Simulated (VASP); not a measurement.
Level of theory: PBEsol GGA, VASP's PBE PAW potentials (set 64) (plane waves; VASP).

The input files of a VASP run:

**INCAR**
```
SYSTEM = LiC
PREC = Accurate
ENCUT = 520
EDIFF = 1E-6
NELM = 100
ALGO = Normal
LREAL = .FALSE.
LASPH = .TRUE.
ISMEAR = 0
SIGMA = 0.05
GGA = PS
LWAVE = .FALSE.
LCHARG = .FALSE.
IBRION = 2
ISIF = 3
NSW = 60
EDIFFG = -0.02
```

### POSCAR
```
LiC
1
   -1.7954682372     2.4033047627     2.6648856128
    1.7954682372    -2.4033047627     2.6648856128
    1.7954682372     2.4033047627    -2.6648856128
Li C
2 2
Direct
  0.7392902571   0.2392902571   0.5000000000
  0.2607097429   0.7607097429   0.5000000000
  0.8690022044   0.0000000000   0.8690022044
  0.1309977956   0.0000000000   0.1309977956
```

KPOINTS:
```
Automatic mesh
0
Gamma
7 7 7
0 0 0
```

POTCAR, in this order: Li_sv C (PBE.64 set). Program: vasp_std.

Output

### OUTCAR
```
 ion  position               nearest neighbor table
   1  0.739  0.239  0.500-   3 2.18   4 2.18   2 2.55
   2  0.261  0.761  0.500-   3 2.18   4 2.18   1 2.55
   3  0.869  0.000  0.869-   4 1.26   1 2.18   2 2.18
   4  0.131  0.000  0.131-   3 1.26   2 2.18   1 2.18
  LATTYP: Found a body centered orthorhombic cell.
 ALAT       =     3.5909364744
 B/A-ratio  =     1.3385392807
 C/A-ratio  =     1.4842287697
 Subroutine PRICEL returns:
 Original cell was already a primitive cell.
 Subroutine GETGRP returns: Found  8 space group operations
The static configuration has the point symmetry D_2h.
The dynamic configuration has the point symmetry D_2h.
 Subroutine INISYM returns: Found  8 space group operations
 Subroutine IBZKPT returns following result:
 Found     64 irreducible k-points:

 Following reciprocal coordinates:
            Coordinates               Weight
  0.000000  0.000000  0.000000      1.000000
  0.142857  0.000000  0.000000      4.000000
  0.285714  0.000000  0.000000      4.000000
  0.428571  0.000000  0.000000      4.000000
 -0.000000  0.142857  0.000000      4.000000
  0.142857  0.142857  0.000000      8.000000
  0.285714  0.142857  0.000000      8.000000
  0.428571  0.142857  0.000000      8.000000
 -0.428571  0.142857  0.000000      8.000000
 -0.285714  0.142857  0.000000      8.000000
 -0.142857  0.142857  0.000000      4.000000
  0.000000  0.285714  0.000000      4.000000
  0.142857  0.285714  0.000000      8.000000
  0.285714  0.285714  0.000000      8.000000
  0.428571  0.285714  0.000000      8.000000
 -0.428571  0.285714  0.000000      8.000000
 -0.285714  0.285714  0.000000      4.000000
 -0.142857  0.285714  0.000000      8.000000
 -0.000000  0.428571  0.000000      4.000000
  0.142857  0.428571  0.000000      8.000000
  0.285714  0.428571  0.000000      8.000000
  0.428571  0.428571  0.000000      8.000000
 -0.428571  0.428571  0.000000      4.000000
 -0.285714  0.428571  0.000000      8.000000
 -0.142857  0.428571  0.000000      8.000000
  0.142857  0.142857  0.142857      8.000000
  0.285714  0.142857  0.142857      8.000000
 -0.142857  0.142857  0.142857      2.000000
  0.142857  0.285714  0.142857      8.000000
  0.285714  0.285714  0.142857      8.000000
  0.428571  0.285714  0.142857      8.000000
 -0.285714  0.285714  0.142857      4.000000
 -0.142857  0.285714  0.142857      4.000000
 -0.428571  0.428571  0.142857      4.000000
 -0.285714  0.428571  0.142857      8.000000
 -0.142857  0.428571  0.142857      4.000000
  0.428571 -0.428571  0.142857      4.000000
 -0.428571 -0.428571  0.142857      8.000000
 -0.285714 -0.428571  0.142857      8.000000
 -0.142857 -0.428571  0.142857      4.000000
   k-points           NKPTS =     64   k-points in BZ     NKDIM =     64   number of bands    NBANDS=     11
   number of dos      NEDOS =    301   number of ions     NIONS =      4
   total plane-waves  NPLWV =  27000
   dimension x,y,z NGX =    30 NGY =   30 NGZ =   30
   dimension x,y,z NGXF=    60 NGYF=   60 NGZF=   60
   ions per type =               2   2
   PREC   = accura    normal or accurate (medium, high low for compatibility)
   ISTART =      0    job   : 0-new  1-cont  2-samecut
   ICHARG =      2    charge: 1-file 2-atom 10-const
   ISPIN  =      1    spin polarized calculation?
   LNONCOLLINEAR =      F non collinear calculations
   LSORBIT =      F    spin-orbit coupling
   INIWAV =      1    electr: 0-lowe 1-rand  2-diag
   ENCUT  =  520.0 eV  38.22 Ry    6.18 a.u.   7.46  7.46  7.46*2*pi/ulx,y,z
   NELM   =    100;   NELMIN=  2; NELMDL= -5     # of ELM steps
...
```

**OSZICAR**
```
       N       E                     dE             d eps       ncg     rms          rms(c)
DAV:   1     0.389076091413E+02    0.38908E+02   -0.65274E+03  1408   0.126E+03
DAV:   2    -0.183662216359E+02   -0.57274E+02   -0.54742E+02  1761   0.229E+02
DAV:   3    -0.250058065918E+02   -0.66396E+01   -0.66167E+01  2508   0.595E+01
DAV:   4    -0.253134419320E+02   -0.30764E+00   -0.30742E+00  1953   0.135E+01
DAV:   5    -0.253197803531E+02   -0.63384E-02   -0.63382E-02  2137   0.188E+00    0.775E+00
DAV:   6    -0.231630317663E+02    0.21567E+01   -0.40193E+00  1432   0.122E+01    0.358E+00
DAV:   7    -0.229609263997E+02    0.20211E+00   -0.13912E+00  2007   0.727E+00    0.166E+00
DAV:   8    -0.229693978499E+02   -0.84715E-02   -0.17396E-01  1646   0.311E+00    0.412E-01
DAV:   9    -0.229629230285E+02    0.64748E-02   -0.32193E-02  1650   0.112E+00    0.142E-01
DAV:  10    -0.229636154604E+02   -0.69243E-03   -0.24503E-03  1890   0.395E-01    0.342E-02
DAV:  11    -0.229636741813E+02   -0.58721E-04   -0.19109E-04  1846   0.109E-01    0.195E-02
DAV:  12    -0.229636733154E+02    0.86591E-06   -0.13877E-05  1837   0.312E-02    0.466E-03
DAV:  13    -0.229636735327E+02   -0.21723E-06   -0.20032E-06  1557   0.113E-02
   1 F= -.22963674E+02 E0= -.22963674E+02  d E =-.229637E+02
       N       E                     dE             d eps       ncg     rms          rms(c)
DAV:   1    -0.229636698435E+02    0.34719E-05   -0.23693E-02  1426   0.160E+00    0.108E-01
DAV:   2    -0.229636056366E+02    0.64207E-04   -0.12289E-03  2163   0.279E-01    0.796E-02
DAV:   3    -0.229635531032E+02    0.52533E-04   -0.93913E-05  1683   0.765E-02    0.261E-02
DAV:   4    -0.229635502269E+02    0.28763E-05   -0.15838E-05  2395   0.248E-02    0.635E-03
DAV:   5    -0.229635500202E+02    0.20662E-06   -0.74615E-07  1139   0.101E-02
   2 F= -.22963550E+02 E0= -.22963550E+02  d E =0.123512E-03
       N       E                     dE             d eps       ncg     rms          rms(c)
DAV:   1    -0.229638318349E+02   -0.28161E-03   -0.82728E-03  1420   0.942E-01    0.646E-02
DAV:   2    -0.229638103720E+02    0.21463E-04   -0.43866E-04  2160   0.166E-01    0.480E-02
DAV:   3    -0.229637904251E+02    0.19947E-04   -0.33509E-05  1665   0.458E-02    0.156E-02
DAV:   4    -0.229637889355E+02    0.14896E-05   -0.57531E-06  2197   0.150E-02    0.384E-03
DAV:   5    -0.229637888943E+02    0.41243E-07   -0.32097E-07   935   0.664E-03
   3 F= -.22963789E+02 E0= -.22963789E+02  d E =-.115362E-03
       N       E                     dE             d eps       ncg     rms          rms(c)
DAV:   1    -0.229639990224E+02   -0.21009E-03   -0.26068E-03  1438   0.514E-01    0.493E-02
DAV:   2    -0.229639393266E+02    0.59696E-04   -0.21495E-04  2162   0.117E-01    0.268E-02
DAV:   3    -0.229639305181E+02    0.88085E-05   -0.35922E-05  1569   0.438E-02    0.101E-02
DAV:   4    -0.229639300363E+02    0.48181E-06   -0.15204E-06  1154   0.115E-02
   4 F= -.22963930E+02 E0= -.22963930E+02  d E =-.141142E-03
       N       E                     dE             d eps       ncg     rms          rms(c)
DAV:   1    -0.229648306080E+02   -0.90009E-03   -0.23443E-02  1426   0.155E+00    0.147E-01
DAV:   2    -0.229642924921E+02    0.53812E-03   -0.18904E-03  2130   0.349E-01    0.784E-02
DAV:   3    -0.229642141753E+02    0.78317E-04   -0.33014E-04  1578   0.133E-01    0.295E-02
DAV:   4    -0.229642094475E+02    0.47278E-05   -0.18523E-05  2179   0.345E-02    0.852E-03
DAV:   5    -0.229642089409E+02    0.50664E-06   -0.19888E-06  1360   0.140E-02
   5 F= -.22964209E+02 E0= -.22964209E+02  d E =-.420047E-03
       N       E                     dE             d eps       ncg     rms          rms(c)
DAV:   1    -0.229665775949E+02   -0.23681E-02   -0.94309E-02  1426   0.311E+00    0.293E-01
DAV:   2    -0.229644515406E+02    0.21261E-02   -0.75905E-03  2149   0.700E-01    0.158E-01
DAV:   3    -0.229641331928E+02    0.31835E-03   -0.13046E-03  1566   0.263E-01    0.594E-02
DAV:   4    -0.229641128774E+02    0.20315E-04   -0.74032E-05  2217   0.685E-02    0.170E-02
DAV:   5    -0.229641109678E+02    0.19096E-05   -0.85871E-06  1820   0.278E-02    0.319E-03
DAV:   6    -0.229641110335E+02   -0.65699E-07   -0.10330E-06  1104   0.105E-02
   6 F= -.22964111E+02 E0= -.22964111E+02  d E =-.322139E-03
       N       E                     dE             d eps       ncg     rms          rms(c)
DAV:   1    -0.229651759010E+02   -0.10649E-02   -0.34367E-02  1426   0.187E+00    0.178E-01
DAV:   2    -0.229644037174E+02    0.77218E-03   -0.28433E-03  2164   0.426E-01    0.963E-02
DAV:   3    -0.229642847832E+02    0.11893E-03   -0.47480E-04  1575   0.159E-01    0.362E-02
DAV:   4    -0.229642759875E+02    0.87957E-05   -0.26922E-05  2224   0.413E-02    0.103E-02
DAV:   5    -0.229642752388E+02    0.74871E-06   -0.29819E-06  1683   0.167E-02
   7 F= -.22964275E+02 E0= -.22964275E+02  d E =-.486344E-03
```

**OUTCAR**
```
------------------------ aborting loop because EDIFF is reached ----------------------------------------
  FORCE on cell =-STRESS in cart. coord.  units (eV):
  Direction    XX          YY          ZZ          XY          YZ          ZX
  --------------------------------------------------------------------------------------
  Total       -0.0101345      0.0337545      0.0072166     -0.0000000      0.0000000      0.0000000
  in kB       -0.3563491      1.1868814      0.2537503     -0.0000000      0.0000000      0.0000000
  external PRESSURE =       0.3614275 kB  Pullay stress =       0.0000000 kB
  volume of cell :       45.57
      direct lattice vectors                 reciprocal lattice vectors
    -1.788016547  2.401516196  2.652883805     0.000000000  0.208201802  0.188474142
     1.788016547 -2.401516196  2.652883805     0.279639470  0.000000000  0.188474142
     1.788016547  2.401516196 -2.652883805     0.279639470  0.208201802  0.000000000
  FREE ENERGIE OF THE ION-ELECTRON SYSTEM (eV)
  ---------------------------------------------------
  free  energy   TOTEN  =       -22.9642752388 eV

  energy  without entropy=      -22.9642752388  energy(sigma->0) =      -22.96427524

 reached required accuracy - stopping structural energy minimisation
```
(Selected blocks of OUTCAR.)

CONTCAR:
```
LiC
   1.00000000000000
    -1.7880165472547658    2.4015161959032012    2.6528838054028254
     1.7880165472547658   -2.4015161959032012    2.6528838054028254
     1.7880165472547658    2.4015161959032012   -2.6528838054028254
  Li              C
     2     2
Direct
     0.7389051984510846    0.2389051984510847    0.5000000000000000
     0.2610948015489154    0.7610948015489154    0.5000000000000000
     0.8689617678078635    0.0000000000000000    0.8689617678078635
     0.1310382321921365    0.0000000000000000    0.1310382321921365
```

**OUTCAR**
```
 val. band max:       -0.0862761835   @ k =   0.2857   0.2857   0.1429

 cond. band min:       3.1193977899   @ k =   0.0000   0.0000   0.0000


 Fermi energy:         0.1750053055

 k-point     1 :       0.0000    0.0000    0.0000
  band No.  band energies     occupation
      1     -42.5103      2.00000
      2     -42.4567      2.00000
      3     -12.2646      2.00000
      4      -2.1908      2.00000
      5      -1.9559      2.00000
      6      -0.4225      2.00000
      7      -0.3035      2.00000
      8       3.1194      0.00000
      9       6.4036      0.00000
     10       7.7853      0.00000
     11       9.7712      0.00000

 k-point     2 :       0.1429    0.0000    0.0000
  band No.  band energies     occupation
      1     -42.5077      2.00000
      2     -42.4591      2.00000
      3     -12.2305      2.00000
      4      -2.9016      2.00000
      5      -1.4182      2.00000
      6      -0.5366      2.00000
      7      -0.3813      2.00000
      8       3.6116      0.00000
      9       6.3725      0.00000
     10       7.9417      0.00000
     11       9.4429      0.00000

 k-point     3 :       0.2857    0.0000    0.0000
  band No.  band energies     occupation
      1     -42.5007      2.00000
      2     -42.4657      2.00000
      3     -12.1509      2.00000
      4      -3.6782      2.00000
      5      -1.0396      2.00000
      6      -0.6504      2.00000
      7      -0.5452      2.00000
      8       4.6072      0.00000
      9       6.2424      0.00000
     10       8.3051      0.00000
     11       8.9383      0.00000

 k-point     4 :       0.4286    0.0000    0.0000
  band No.  band energies     occupation
      1     -42.4916      2.00000
      2     -42.4741      2.00000
      3     -12.0837      2.00000
      4      -4.1501      2.00000
      5      -0.9881      2.00000
      6      -0.6675      2.00000
      7      -0.5573      2.00000
      8       5.3388      0.00000
      9       6.1072      0.00000
...
```

The structure comes from a computed database's LiC entry (Immm); how it stands against other phases isn't given here. This run relaxes it. Symmetry was kept, so distortions that lower it aren't found. The start is the result of an earlier pass.
